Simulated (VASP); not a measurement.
Calculation: PBE GGA, VASP's PBE PAW potentials (set 64) (plane waves; VASP 6.6.1).

VASP input:

INCAR:
```
ALGO  =  Exact
EDIFF  =  1E-8
ENCUT  =  350
GGA  =  PE
ISMEAR  =  0
LASPH  =  .True.
LCHARG  =  .False.
LOPTICS  =  .True.
LREAL  =  .False.
LWAVE  =  .True.
NBANDS  =  609
NELM  =  1
PREC  =  Normal
SIGMA  =  0.01
SYSTEM  =  Si
```

**KPOINTS**
```
Automatic mesh
0
Gamma
4 4 4
0 0 0
```

POSCAR:
```
Si
1
    0.0000000000     2.7155000000     2.7155000000
    2.7155000000     0.0000000000     2.7155000000
    2.7155000000     2.7155000000     0.0000000000
Si
2
Direct
  0.0000000000   0.0000000000   0.0000000000
  0.2500000000   0.2500000000   0.2500000000
```

POTCAR, in this order: Si_GW (PBE.64 set). Program: vasp_std. Read from the step before: WAVECAR.

The run wrote:

### OUTCAR
```
 ion  position               nearest neighbor table
   1  0.000  0.000  0.000-   2 2.35   2 2.35   2 2.35   2 2.35
   2  0.250  0.250  0.250-   1 2.35   1 2.35   1 2.35   1 2.35
  LATTYP: Found a face centered cubic cell.
 ALAT       =     5.4310000000
 Subroutine PRICEL returns:
 Original cell was already a primitive cell.
 Subroutine GETGRP returns: Found 48 space group operations
The static configuration has the point symmetry T_d .
 The point group associated with its full space group is O_h .
The dynamic configuration has the point symmetry T_d .
 Subroutine INISYM returns: Found 48 space group operations
 Subroutine IBZKPT returns following result:
 Found      8 irreducible k-points:

 Following reciprocal coordinates:
            Coordinates               Weight
  0.000000  0.000000  0.000000      1.000000
  0.250000  0.000000  0.000000      8.000000
  0.500000  0.000000  0.000000      4.000000
  0.250000  0.250000  0.000000      6.000000
  0.500000  0.250000  0.000000     24.000000
 -0.250000  0.250000  0.000000     12.000000
  0.500000  0.500000  0.000000      3.000000
 -0.250000  0.500000  0.250000      6.000000
   k-points           NKPTS =      8   k-points in BZ     NKDIM =      8   number of bands    NBANDS=    609
   number of dos      NEDOS =    301   number of ions     NIONS =      2
   total plane-waves  NPLWV =   5832
   dimension x,y,z NGX =    18 NGY =   18 NGZ =   18
   dimension x,y,z NGXF=    36 NGYF=   36 NGZF=   36
   ions per type =               2
   PREC   = normal    normal or accurate (medium, high low for compatibility)
   ISTART =      1    job   : 0-new  1-cont  2-samecut
   ICHARG =      0    charge: 1-file 2-atom 10-const
   ISPIN  =      1    spin polarized calculation?
   LNONCOLLINEAR =      F non collinear calculations
   LSORBIT =      F    spin-orbit coupling
   INIWAV =      1    electr: 0-lowe 1-rand  2-diag
   ENCUT  =  350.0 eV  25.72 Ry    5.07 a.u.   5.86  5.86  5.86*2*pi/ulx,y,z
   NELM   =      1;   NELMIN=  2; NELMDL=  0     # of ELM steps
   EDIFF  = 0.1E-07   stopping-criterion for ELM
   LREAL  =      F    real-space projection
   NLSPLINE    = F    spline interpolate recip. space projectors
   LMAXMIX     =    2 max onsite mixed and CHGCAR
   VOSKOWN=      0    Vosko Wilk Nusair interpolation
   EDIFFG = 0.1E-06   stopping-criterion for IOM
   NSW    =      0    number of steps for IOM
   NBLOCK =      1;   KBLOCK =      1    inner block; outer block
   IBRION =     -1    ionic relax: 0-MD 1-quasi-New 2-CG
   NFREE  =      0    steps in history (QN), initial steepest desc. (CG)
   ISIF   =      2    stress and relaxation
   ISYM   =      2    0-nonsym 1-usesym 2-fastsym
   TEIN   =    0.0    initial temperature
   TEBEG  =    0.0;   TEEND  =   0.0 temperature during run
   SMASS  =  -3.00    Nose mass-parameter (am)
   PSTRESS=    0.0 pullay stress
   NELECT =       8.0000    total number of electrons
   EFERMI =   0.00;   METHOD = LEGACY
   ISMEAR =     0;   SIGMA  =   0.01  broadening in eV -4-tet -1-fermi 0-gaus
   IALGO  =     90    algorithm
   LDIAG  =      T    sub-space diagonalisation (order eigenvalues)
   IMIX   =      4    mixing-type and parameters
     AMIX     =   0.40;   BMIX     =  1.00
     AMIX_MAG =   1.60;   BMIX_MAG =  1.00
     AMIN     =   0.10
   GGA     = PE    functional components
   VOSKOWN =     0    Vosko Wilk Nusair interpolation
   LHFCALC =     F    Hartree Fock is set to
   LHFONE  =     F    Hartree Fock one center treatment
   AEXX    =    0.0000 exact exchange contribution
   IVDW    =     0    specifies the selected vdW correction
   LEPSILON=     F    determine dielectric tensor
   LRPA    =     F    only Hartree local field effects (RPA)
  energy-cutoff  :      350.00
  volume of cell :       40.05
...
```

File OSZICAR:
```
       N       E                     dE             d eps       ncg     rms          rms(c)
DIA:   1    -0.106508595335E+02   -0.10651E+02    0.00000E+00     0   0.000E+00
   1 F= -.10650860E+02 E0= -.10650860E+02  d E =0.000000E+00
 imaginary and real dielectric function
```

OUTCAR:
```


 plasma frequency squared (from intraband transitions) (eV^2)
  --------------------------------------------------------------------------------------
       0.000       0.000       0.000
       0.000       0.000       0.000
       0.000       0.000       0.000

 plasma frequency squared (from interband transitions, int dw w eps(2)(w)) (eV^2)
  --------------------------------------------------------------------------------------
     351.981       0.000      -0.000       0.000      -0.000      -0.000
      -0.000      -0.000     351.981       0.000       0.000       0.000
      -0.000       0.000       0.000      -0.000     351.981       0.000
```
(Selected blocks of OUTCAR.)

### OUTCAR
```
 val. band max:        5.5052993728   @ k =   0.0000   0.0000   0.0000

 cond. band min:       6.1990443770   @ k =   0.5000   0.5000   0.0000



 k-point     1 :       0.0000    0.0000    0.0000
  band No.  band energies     occupation
      1      -6.4646      2.00000
      2       5.5053      2.00000
      3       5.5053      2.00000
      4       5.5053      2.00000
      5       8.0496      0.00000
      6       8.0496      0.00000
      7       8.0496      0.00000
      8       8.8661      0.00000
      9      13.2122      0.00000
     10      13.2122      0.00000
     11      13.4596      0.00000
     12      16.7351      0.00000
     13      16.7351      0.00000
     14      16.7351      0.00000
     15      20.9112      0.00000
     16      28.5811      0.00000
     17      28.5811      0.00000
     18      28.5811      0.00000
     19      29.6775      0.00000
     20      29.6775      0.00000
     21      31.3019      0.00000
     22      31.3019      0.00000
     23      31.3019      0.00000
     24      34.7299      0.00000
     25      34.7299      0.00000
     26      34.7299      0.00000
     27      40.2356      0.00000
     28      40.2356      0.00000
     29      40.2356      0.00000
     30      43.8828      0.00000
     31      43.9608      0.00000
     32      43.9608      0.00000
     33      46.0154      0.00000
     34      46.0154      0.00000
     35      47.8042      0.00000
     36      47.8042      0.00000
     37      47.8042      0.00000
     38      49.4984      0.00000
     39      49.4984      0.00000
     40      49.4984      0.00000
     41      50.0954      0.00000
     42      50.5074      0.00000
     43      50.5074      0.00000
     44      50.5074      0.00000
     45      50.5624      0.00000
     46      50.5624      0.00000
     47      50.5624      0.00000
     48      51.9134      0.00000
     49      51.9134      0.00000
     50      51.9134      0.00000
     51      55.9477      0.00000
     52      57.0191      0.00000
...
```

This step starts from the orbitals of the step before and diagonalises the Hamiltonian once, to get many empty bands. It does not iterate to self-consistency itself, so its total energy is only as good as the density it started from. The interband plasma frequency squared lies above the free-electron value for eight valence electrons in this cell, so it should not be read as a converged sum rule.

The compound is Si in the diamond structure. The cell was not relaxed at this level. The k-mesh is coarse (spacing up to 0.50 per Å, 2π included), so the numbers may not be converged in it.
